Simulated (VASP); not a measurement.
All values below come from LDA (Ceperley-Alder, Perdew-Zunger), VASP's LDA PAW potentials (set 64) (plane waves; VASP).

A VASP calculation is set up with these files.

POSCAR:
```
Ta2N
1
    2.9292420000     0.0000000000     0.0000000000
   -1.4646210000     2.5367980000     0.0000000000
    0.0000000000     0.0000000000    16.3510660000
N Ta
1 2
Direct
  0.0000000000   0.0000000000   0.5000000000
  0.3333330000   0.6666670000   0.5718930000
  0.6666670000   0.3333330000   0.4281070000
```

File KPOINTS:
```
kpoints
0
gamma
  10 10 1
0 0 0
```

### INCAR
```
NELM = 100
LWAVE = .FALSE.
EDIFF = 1E-8
LCHARG = .FALSE.
ISMEAR = -1   # Fermi-Dirac
SYSTEM = Ta2N
SIGMA = 0.1   # width (eV)
LASPH = .TRUE.   # aspherical one-centre terms
NSW = 1   # most ionic steps
LMAXMIX = 6   # l cut-off of mixed one-centre charges
ENCUT = 400
ALGO = Normal   # blocked Davidson
LREAL = .FALSE.   # projection in real space or not
IBRION = 8   # DFPT with symmetry
LEPSILON = .TRUE.
ISIF = 2   # forces and stress, cell fixed
PREC = Accurate
```

POTCAR, in this order: N Ta_pv (LDA.64 set). Program: vasp_std.

The resulting files:

### OUTCAR
```
 ion  position               nearest neighbor table
   1  0.000  0.000  0.500-   2 2.06   3 2.06   3 2.06   2 2.06   3 2.06   2 2.06
   2  0.333  0.667  0.572-   1 2.06   1 2.06   1 2.06   3 2.90   3 2.90   3 2.90
   3  0.667  0.333  0.428-   1 2.06   1 2.06   1 2.06   2 2.90   2 2.90   2 2.90
  LATTYP: Found a hexagonal cell.
 ALAT       =     2.9292420000
 C/A-ratio  =     5.5820126845
 Subroutine PRICEL returns:
 Original cell was already a primitive cell.
 Subroutine GETGRP returns: Found 12 space group operations
The static configuration has the point symmetry D_3d.
The dynamic configuration has the point symmetry D_3d.
 Subroutine INISYM returns: Found 12 space group operations
 Subroutine IBZKPT returns following result:
 Found     14 irreducible k-points:

 Following reciprocal coordinates:
            Coordinates               Weight
  0.000000  0.000000  0.000000      1.000000
  0.100000 -0.000000  0.000000      6.000000
  0.200000 -0.000000  0.000000      6.000000
  0.300000  0.000000  0.000000      6.000000
  0.400000 -0.000000  0.000000      6.000000
  0.500000  0.000000  0.000000      3.000000
  0.100000  0.100000  0.000000      6.000000
  0.200000  0.100000  0.000000     12.000000
  0.300000  0.100000  0.000000     12.000000
  0.400000  0.100000  0.000000     12.000000
  0.200000  0.200000  0.000000      6.000000
  0.300000  0.200000  0.000000     12.000000
  0.400000  0.200000  0.000000      6.000000
  0.300000  0.300000  0.000000      6.000000
 Subroutine IBZKPT_HF returns following result:
   k-points           NKPTS =     14   k-points in BZ     NKDIM =     14   number of bands    NBANDS=     17
   number of dos      NEDOS =    301   number of ions     NIONS =      3
   total plane-waves  NPLWV =  43200
   dimension x,y,z NGX =    20 NGY =   20 NGZ =  108
   dimension x,y,z NGXF=    40 NGYF=   40 NGZF=  216
   ions per type =               1   2
   PREC   = accura    normal or accurate (medium, high low for compatibility)
   ISTART =      0    job   : 0-new  1-cont  2-samecut
   ICHARG =      2    charge: 1-file 2-atom 10-const
   ISPIN  =      1    spin polarized calculation?
   LNONCOLLINEAR =      F non collinear calculations
   LSORBIT =      F    spin-orbit coupling
   INIWAV =      1    electr: 0-lowe 1-rand  2-diag
   ENCUT  =  400.0 eV  29.40 Ry    5.42 a.u.   4.78  4.78 26.66*2*pi/ulx,y,z
   NELM   =    100;   NELMIN=  2; NELMDL= -5     # of ELM steps
   EDIFF  = 0.1E-07   stopping-criterion for ELM
   LREAL  =      F    real-space projection
   NLSPLINE    = F    spline interpolate recip. space projectors
   LMAXMIX     =    6 max onsite mixed and CHGCAR
   VOSKOWN=      0    Vosko Wilk Nusair interpolation
   EDIFFG = 0.1E-06   stopping-criterion for IOM
   NSW    =      1    number of steps for IOM
   NBLOCK =      1;   KBLOCK =      1    inner block; outer block
   IBRION =      8    ionic relax: 0-MD 1-quasi-New 2-CG
   NFREE  =      0    steps in history (QN), initial steepest desc. (CG)
   ISIF   =      2    stress and relaxation
   ISYM   =      2    0-nonsym 1-usesym 2-fastsym
   TEIN   =    0.0    initial temperature
   TEBEG  =    0.0;   TEEND  =   0.0 temperature during run
   SMASS  =  -3.00    Nose mass-parameter (am)
   PSTRESS=    0.0 pullay stress
   NELECT =      27.0000    total number of electrons
   EFERMI =   0.00;   METHOD = LEGACY
   ISMEAR =    -1;   SIGMA  =   0.10  broadening in eV -4-tet -1-fermi 0-gaus
   IALGO  =     38    algorithm
   LDIAG  =      T    sub-space diagonalisation (order eigenvalues)
   IMIX   =      4    mixing-type and parameters
     AMIX     =   0.40;   BMIX     =  1.00
     AMIX_MAG =   1.60;   BMIX_MAG =  1.00
     AMIN     =   0.10
   GGA     = CA    functional components
   VOSKOWN =     0    Vosko Wilk Nusair interpolation
...
```

### OSZICAR
```
...
RMM:   4    -0.228400856085E+00   -0.15815E-02   -0.97407E-04  1736   0.174E-01    0.275E-02
RMM:   5    -0.228383201915E+00    0.17654E-04   -0.11381E-04  1877   0.490E-02    0.918E-03
RMM:   6    -0.228311431610E+00    0.71770E-04   -0.18598E-05  2033   0.189E-02    0.587E-03
RMM:   7    -0.228306215302E+00    0.52163E-05   -0.38333E-06  1945   0.538E-03    0.408E-03
RMM:   8    -0.228302747079E+00    0.34682E-05   -0.40174E-07  1924   0.269E-03    0.521E-04
RMM:   9    -0.228301708183E+00    0.10389E-05   -0.23729E-07  1955   0.107E-03    0.529E-04
RMM:  10    -0.228303864412E+00   -0.21562E-05    0.59826E-08  2161   0.517E-04    0.167E-04
RMM:  11    -0.228302959515E+00    0.90490E-06    0.86385E-09  1913   0.305E-04    0.488E-05
RMM:  12    -0.228303324609E+00   -0.36509E-06   -0.20908E-07  2103   0.169E-04    0.127E-05
RMM:  13    -0.228303251123E+00    0.73486E-07    0.58601E-08  2218   0.133E-04    0.640E-06
RMM:  14    -0.228303281766E+00   -0.30643E-07   -0.10094E-07  2216   0.121E-04    0.188E-06
RMM:  15    -0.228303305490E+00   -0.23724E-07    0.46613E-09  2211   0.118E-04    0.802E-07
RMM:  16    -0.228303298221E+00    0.72690E-08   -0.65384E-08  2095   0.117E-04    0.299E-07
 Linear response progress:
  Degree of freedom:   2/  4
       N       E                     dE             d eps       ncg     rms          rms(c)
RMM:   1    -0.261122084003E+00   -0.26112E+00    0.28977E-01   979   0.336E+00
RMM:   2    -0.261004018171E+00    0.11807E-03   -0.23510E-02   798   0.814E-01    0.693E-01
RMM:   3    -0.262071029044E+00   -0.10670E-02   -0.38503E-03   789   0.314E-01    0.425E-01
RMM:   4    -0.267799625318E+00   -0.57286E-02   -0.11441E-02   908   0.375E-01    0.278E-01
RMM:   5    -0.263588416327E+00    0.42112E-02   -0.64450E-03   890   0.291E-01    0.238E-02
RMM:   6    -0.263393300410E+00    0.19512E-03   -0.35855E-04   868   0.711E-02    0.111E-02
RMM:   7    -0.263348098136E+00    0.45202E-04   -0.16206E-05   786   0.200E-02    0.294E-03
RMM:   8    -0.263335529169E+00    0.12569E-04   -0.25186E-06   843   0.774E-03    0.120E-03
RMM:   9    -0.263337230783E+00   -0.17016E-05   -0.80324E-06   869   0.302E-03    0.565E-04
RMM:  10    -0.263339516480E+00   -0.22857E-05    0.26908E-06   868   0.121E-03    0.221E-04
RMM:  11    -0.263340008142E+00   -0.49166E-06    0.49609E-07   943   0.547E-04    0.571E-05
RMM:  12    -0.263339624823E+00    0.38332E-06    0.59185E-07   849   0.203E-04    0.208E-05
RMM:  13    -0.263339774932E+00   -0.15011E-06    0.12888E-07   886   0.144E-04    0.228E-05
RMM:  14    -0.263339817561E+00   -0.42629E-07    0.14870E-07   868   0.126E-04    0.102E-05
RMM:  15    -0.263339753097E+00    0.64464E-07    0.15995E-07   885   0.116E-04    0.113E-05
RMM:  16    -0.263339772189E+00   -0.19092E-07    0.12596E-07   883   0.106E-04    0.389E-06
RMM:  17    -0.263339751778E+00    0.20412E-07    0.55729E-08   921   0.994E-05    0.121E-06
RMM:  18    -0.263339755515E+00   -0.37370E-08    0.59151E-08   891   0.957E-05    0.124E-06
 Linear response progress:
  Degree of freedom:   3/  4
       N       E                     dE             d eps       ncg     rms          rms(c)
RMM:   1    -0.125531089632E+00   -0.12553E+00    0.12534E+01  1793   0.276E+01
RMM:   2    -0.154962533583E+00   -0.29431E-01   -0.47054E-02  2755   0.179E+00    0.269E-01
RMM:   3    -0.154501481070E+00    0.46105E-03   -0.91750E-03  2930   0.486E-01    0.153E-01
RMM:   4    -0.153736113047E+00    0.76537E-03   -0.14272E-03  3477   0.211E-01    0.448E-02
RMM:   5    -0.153606998649E+00    0.12911E-03   -0.36454E-04  3645   0.599E-02    0.130E-02
RMM:   6    -0.153601056077E+00    0.59426E-05   -0.29110E-04  3445   0.320E-02    0.578E-03
RMM:   7    -0.153600198734E+00    0.85734E-06   -0.16006E-04  3609   0.156E-02    0.254E-03
RMM:   8    -0.153604379770E+00   -0.41810E-05   -0.10493E-04  3800   0.794E-03    0.130E-03
RMM:   9    -0.153603134708E+00    0.12451E-05   -0.69919E-05  3432   0.403E-03    0.412E-04
RMM:  10    -0.153603984564E+00   -0.84986E-06   -0.48190E-05  3886   0.219E-03    0.190E-04
RMM:  11    -0.153604394027E+00   -0.40946E-06   -0.33006E-05  3819   0.141E-03    0.868E-05
RMM:  12    -0.153604424053E+00   -0.30026E-07   -0.19124E-05  3895   0.104E-03    0.341E-05
RMM:  13    -0.153604514442E+00   -0.90389E-07   -0.13857E-05  4381   0.769E-04    0.211E-05
RMM:  14    -0.153604465411E+00    0.49031E-07   -0.86382E-06  4421   0.606E-04    0.127E-05
RMM:  15    -0.153604518673E+00   -0.53263E-07   -0.61992E-06  4431   0.493E-04    0.737E-06
RMM:  16    -0.153604508825E+00    0.98486E-08   -0.39335E-06  4545   0.417E-04    0.357E-06
RMM:  17    -0.153604507690E+00    0.11346E-08   -0.29550E-06  4685   0.358E-04    0.519E-06
RMM:  18    -0.153604493766E+00    0.13924E-07   -0.17148E-06  4680   0.316E-04    0.469E-06
RMM:  19    -0.153604493476E+00    0.29027E-09   -0.13112E-06  4698   0.284E-04    0.995E-06
RMM:  20    -0.153604485753E+00    0.77223E-08   -0.78878E-07  4671   0.260E-04    0.103E-05
RMM:  21    -0.153604477021E+00    0.87323E-08   -0.44312E-07  4646   0.241E-04    0.127E-05
RMM:  22    -0.153604471665E+00    0.53559E-08   -0.34803E-07  4659   0.228E-04    0.139E-05
RMM:  23    -0.153604474956E+00   -0.32906E-08   -0.21625E-07  4518   0.217E-04    0.160E-05
RMM:  24    -0.153604474166E+00    0.78950E-09   -0.20548E-07  4550   0.208E-04    0.170E-05
RMM:  25    -0.153604475260E+00   -0.10935E-08   -0.13444E-07  4497   0.202E-04    0.185E-05
RMM:  26    -0.153604475293E+00   -0.33418E-10   -0.11790E-07  4504   0.197E-04    0.195E-05
RMM:  27    -0.153604477329E+00   -0.20357E-08   -0.75903E-08  4531   0.194E-04    0.205E-05
 Linear response progress:
  Degree of freedom:   4/  4
       N       E                     dE             d eps       ncg     rms          rms(c)
RMM:   1    -0.235234691488E+00   -0.23523E+00    0.11801E+01   483   0.277E+01
RMM:   2    -0.270816742223E+00   -0.35582E-01   -0.56576E-02   751   0.196E+00    0.583E-01
RMM:   3    -0.271280067002E+00   -0.46332E-03   -0.74298E-03   786   0.397E-01    0.350E-01
RMM:   4    -0.272379061597E+00   -0.10990E-02   -0.46823E-03   851   0.293E-01    0.146E-01
RMM:   5    -0.271370651830E+00    0.10084E-02   -0.14696E-03   826   0.167E-01    0.375E-02
RMM:   6    -0.271113982303E+00    0.25667E-03   -0.29581E-04   835   0.826E-02    0.127E-02
RMM:   7    -0.271114543170E+00   -0.56087E-06   -0.46084E-05   857   0.272E-02    0.580E-03
RMM:   8    -0.271105353419E+00    0.91898E-05    0.17785E-05   864   0.134E-02    0.209E-03
RMM:   9    -0.271107490523E+00   -0.21371E-05    0.34013E-06   916   0.618E-03    0.121E-03
RMM:  10    -0.271110111494E+00   -0.26210E-05   -0.10671E-06   884   0.262E-03    0.669E-04
RMM:  11    -0.271113082033E+00   -0.29705E-05    0.14634E-06   878   0.204E-03    0.227E-04
RMM:  12    -0.271112256552E+00    0.82548E-06    0.58273E-07   864   0.109E-03    0.914E-05
RMM:  13    -0.271112472199E+00   -0.21565E-06   -0.45300E-07   878   0.829E-04    0.970E-05
RMM:  14    -0.271112416874E+00    0.55325E-07    0.10841E-06   900   0.603E-04    0.330E-05
RMM:  15    -0.271112450875E+00   -0.34001E-07    0.30801E-07   981   0.440E-04    0.286E-05
RMM:  16    -0.271112487563E+00   -0.36688E-07    0.47276E-07   919   0.371E-04    0.167E-05
RMM:  17    -0.271112650447E+00   -0.16288E-06    0.19843E-07   949   0.328E-04    0.179E-05
RMM:  18    -0.271112713357E+00   -0.62910E-07    0.29760E-07   945   0.299E-04    0.999E-06
RMM:  19    -0.271112713405E+00   -0.48413E-10    0.10745E-07  1003   0.252E-04    0.614E-06
RMM:  20    -0.271112704122E+00    0.92837E-08    0.12899E-07  1017   0.231E-04    0.137E-05
RMM:  21    -0.271112717989E+00   -0.13868E-07    0.53408E-08  1053   0.214E-04    0.136E-05
RMM:  22    -0.271112724190E+00   -0.62008E-08    0.67984E-08  1082   0.202E-04    0.144E-05
 Linear response finished
```

OUTCAR:
```
------------------------ aborting loop because EDIFF is reached ----------------------------------------

 HEAD OF MICROSCOPIC STATIC DIELECTRIC TENSOR (INDEPENDENT PARTICLE, excluding Hartree and local field effects)
 ------------------------------------------------------
          23.885514     0.000000     0.000000
           0.000000    23.885514     0.000000
           0.000000     0.000000     9.827800
 ------------------------------------------------------

 MACROSCOPIC STATIC DIELECTRIC TENSOR (including local field effects in DFT)
 ------------------------------------------------------
          23.665569     0.000000     0.000000
           0.000000    23.665570     0.000000
          -0.000000     0.000000     2.329760
 ------------------------------------------------------

 PIEZOELECTRIC TENSOR (including local field effects)  for field in x, y, z        (e  Angst)
          XX          YY          ZZ          XY          YZ          ZX
  --------------------------------------------------------------------------------
  x     0.00000     0.00000     0.00000     0.00000     0.00000     0.00000
  y     0.00000     0.00000     0.00000     0.00000     0.00000     0.00000
  z     0.00000     0.00000     0.00000     0.00000     0.00000     0.00000

 PIEZOELECTRIC TENSOR (including local field effects)  for field in x, y, z        (C/m^2)
          XX          YY          ZZ          XY          YZ          ZX
  --------------------------------------------------------------------------------
  x     0.00000     0.00000     0.00000     0.00000     0.00000     0.00000
  y     0.00000     0.00000     0.00000     0.00000     0.00000     0.00000
  z     0.00000     0.00000     0.00000     0.00000     0.00000     0.00000

 BORN EFFECTIVE CHARGES (including local field effects) (in |e|, cummulative output)
 ---------------------------------------------------------------------------------
 ion    1
    1     1.73269     0.00000     0.00000
    2     0.00000     1.73269     0.00000
    3     0.00000     0.00000     0.49394
 ion    2
    1    -0.86635     0.00000     0.00000
    2     0.00000    -0.86635     0.00000
    3    -0.00000     0.00000    -0.24697
 ion    3
    1    -0.86635     0.00000     0.00000
    2     0.00000    -0.86635     0.00000
    3     0.00000     0.00000    -0.24697

   1 f  =   20.252353 THz   127.249290 2PiTHz  675.545795 cm-1    83.756966 meV
             X         Y         Z           dx          dy          dz
      0.000000  0.000000  8.175533     0.000000   -0.000000    0.981198
     -0.000001  1.691200  9.351060    -0.000000    0.000000   -0.136474
      1.464622  0.845598  7.000006    -0.000000    0.000000   -0.136474

   2 f  =   18.584711 THz   116.771183 2PiTHz  619.919231 cm-1    76.860154 meV
             X         Y         Z           dx          dy          dz
      0.000000  0.000000  8.175533    -0.000000   -0.981154   -0.000000
     -0.000001  1.691200  9.351060     0.000000    0.136633   -0.000000
      1.464622  0.845598  7.000006     0.000000    0.136633   -0.000000

   3 f  =   18.584711 THz   116.771182 2PiTHz  619.919227 cm-1    76.860154 meV
             X         Y         Z           dx          dy          dz
      0.000000  0.000000  8.175533     0.981154   -0.000000   -0.000000
     -0.000001  1.691200  9.351060    -0.136633    0.000000   -0.000000
      1.464622  0.845598  7.000006    -0.136633    0.000000   -0.000000

   4 f  =    5.317632 THz    33.411668 2PiTHz  177.377117 cm-1    21.991950 meV
             X         Y         Z           dx          dy          dz
      0.000000  0.000000  8.175533    -0.000000   -0.000000   -0.000000
     -0.000001  1.691200  9.351060     0.000000    0.000000   -0.707107
      1.464622  0.845598  7.000006    -0.000000   -0.000000    0.707107

   5 f  =    3.691532 THz    23.194578 2PiTHz  123.136246 cm-1    15.266942 meV
             X         Y         Z           dx          dy          dz
      0.000000  0.000000  8.175533     0.000000   -0.000000    0.000000
     -0.000001  1.691200  9.351060    -0.000000   -0.707107    0.000000
      1.464622  0.845598  7.000006     0.000000    0.707107    0.000000

   6 f  =    3.691532 THz    23.194578 2PiTHz  123.136246 cm-1    15.266942 meV
             X         Y         Z           dx          dy          dz
      0.000000  0.000000  8.175533     0.000000    0.000000   -0.000000
     -0.000001  1.691200  9.351060     0.707107   -0.000000   -0.000000
      1.464622  0.845598  7.000006    -0.707107    0.000000   -0.000000

   7 f/i=    0.000172 THz     0.001079 2PiTHz    0.005730 cm-1     0.000710 meV
             X         Y         Z           dx          dy          dz
      0.000000  0.000000  8.175533     0.000000    0.000000    0.193003
     -0.000001  1.691200  9.351060     0.000000    0.000000    0.693812
      1.464622  0.845598  7.000006     0.000000    0.000000    0.693812

   8 f/i=    0.004420 THz     0.027771 2PiTHz    0.147431 cm-1     0.018279 meV
             X         Y         Z           dx          dy          dz
      0.000000  0.000000  8.175533    -0.191596    0.025060    0.000000
     -0.000001  1.691200  9.351060    -0.687921    0.089978    0.000000
      1.464622  0.845598  7.000006    -0.687921    0.089978    0.000000

   9 f/i=    0.004420 THz     0.027771 2PiTHz    0.147431 cm-1     0.018279 meV
             X         Y         Z           dx          dy          dz
      0.000000  0.000000  8.175533    -0.025060   -0.191596    0.000000
     -0.000001  1.691200  9.351060    -0.089978   -0.687921    0.000000
      1.464622  0.845598  7.000006    -0.089978   -0.687921    0.000000

 MACROSCOPIC STATIC DIELECTRIC TENSOR IONIC CONTRIBUTION
 ------------------------------------------------------
           0.234538    -0.000000     0.000000
          -0.000000     0.234538    -0.000000
           0.000000    -0.000000     0.016062
 ------------------------------------------------------

 ELASTIC MODULI CONTR FROM IONIC RELAXATION (kBar)
 Direction    XX          YY          ZZ          XY          YZ          ZX
 --------------------------------------------------------------------------------
 XX        -929.6178   -814.7183   -771.1976      0.0000    105.5887     -0.0000
...
```
(Selected blocks of OUTCAR.)

File OUTCAR:
```
 val. band max:       -1.0955051122   @ k =   0.5000   0.0000   0.0000

 cond. band min:      -0.9888021326   @ k =   0.3000   0.2000   0.0000


 Fermi energy:        -1.0163636717

 k-point     1 :       0.0000    0.0000    0.0000
  band No.  band energies     occupation
      1     -36.5840      2.00000
      2     -35.6263      2.00000
      3     -35.2989      2.00000
      4     -35.2989      2.00000
      5     -35.2141      2.00000
      6     -35.2141      2.00000
      7     -18.8067      2.00000
      8     -10.5079      2.00000
      9      -8.0366      2.00000
     10      -8.0366      2.00000
     11      -3.9011      2.00000
     12      -2.2621      1.99999
     13      -2.1251      1.99997
     14      -1.6273      1.99557
     15      -1.6273      1.99557
     16       0.3546      0.00000
     17       0.6926      0.00000

 k-point     2 :       0.1000   -0.0000    0.0000
  band No.  band energies     occupation
      1     -36.5565      2.00000
      2     -35.6397      2.00000
      3     -35.4022      2.00000
      4     -35.3356      2.00000
      5     -35.3099      2.00000
      6     -35.2256      2.00000
      7     -18.6997      2.00000
      8     -10.2017      2.00000
      9      -8.3886      2.00000
     10      -7.9992      2.00000
     11      -3.6190      2.00000
     12      -2.5034      2.00000
     13      -2.2616      1.99999
     14      -1.9533      1.99983
     15      -1.3281      1.91517
     16       0.0071      0.00007
     17       0.4847      0.00000

 k-point     3 :       0.2000   -0.0000    0.0000
  band No.  band energies     occupation
      1     -36.4902      2.00000
      2     -35.7801      2.00000
      3     -35.5686      2.00000
      4     -35.5352      2.00000
      5     -35.4220      2.00000
      6     -35.2644      2.00000
      7     -18.4627      2.00000
      8      -9.5706      2.00000
      9      -8.9429      2.00000
     10      -7.9445      2.00000
     11      -3.8376      2.00000
...
```

At this cut-off the stress carries a Pulay error, which pulls relaxed volumes low. The cell holds a wide vacuum, so values per volume refer to the whole cell. With 27 electrons per cell and no spin polarisation, the sheet is a metal: the band edges printed are only the mesh levels nearest the Fermi energy, not a gap. The static dielectric tensors and Born charges are therefore not physical, since a metal screens static fields through its free carriers, which this response leaves out. Unless said otherwise, spin-orbit coupling is left out, though it shifts the bands of the heavy elements here.

The cell is a hypothetical sheet with vacuum, built from a generated structure and not relaxed: forces of 1.33 eV/Å remain on the Ta atoms along z, so the frequencies are not those of an equilibrium structure.
